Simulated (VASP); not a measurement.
Given:

```yaml
crystal:
  lattice:
    - [3.28612, 0.00000, 0.00000]
    - [0.00000, 3.28612, 0.00000]
    - [0.00000, 0.00000, 33.61265]
  atoms:
    - { symbol: Hf, position: [0.00000, 0.50000, 0.26021] }
    - { symbol: Hf, position: [0.50000, 0.00000, 0.32772] }
    - { symbol: Hf, position: [0.00000, 0.50000, 0.39644] }
    - { symbol: Hf, position: [0.50000, 0.00000, 0.46550] }
    - { symbol: Hf, position: [0.00000, 0.50000, 0.53450] }
    - { symbol: Hf, position: [0.50000, 0.00000, 0.60356] }
    - { symbol: Hf, position: [0.00000, 0.50000, 0.67228] }
    - { symbol: Hf, position: [0.50000, 0.00000, 0.73979] }
    - { symbol: C, position: [0.00000, 0.50000, 0.32615] }
    - { symbol: C, position: [0.50000, 0.00000, 0.25723] }
    - { symbol: C, position: [0.00000, 0.50000, 0.46533] }
    - { symbol: C, position: [0.50000, 0.00000, 0.39561] }
    - { symbol: C, position: [0.00000, 0.50000, 0.60439] }
    - { symbol: C, position: [0.50000, 0.00000, 0.53467] }
    - { symbol: C, position: [0.00000, 0.50000, 0.74277] }
    - { symbol: C, position: [0.50000, 0.00000, 0.67385] }
```

Computed with PBE GGA, VASP's PBE PAW potentials (set 64) (plane waves; VASP 6.6.1). Run with PREC = Normal, 450 eV cut-off, 8×8×1 Γ-centred mesh, first-order Methfessel-Paxton smearing of 0.10 eV, potentials Hf_pv C.

Unless said otherwise, spin-orbit coupling is left out, though it shifts the bands of the heavy elements here.

**Question.** What does the run give for the energy per atom (σ→0), band gap (on the k-mesh) with the smallest direct gap where there is one?

**Answer.** 
```yaml
band gap (on the k-mesh): none (metal, semimetal or under 0.01 eV)
energy per atom (σ→0): -1001.3 kJ/mol of atoms
```

The absolute energy has meaning only against runs of the same code, potentials and settings.

The cell is a thin slab with vacuum, built from HfC (rock salt): (100) face.
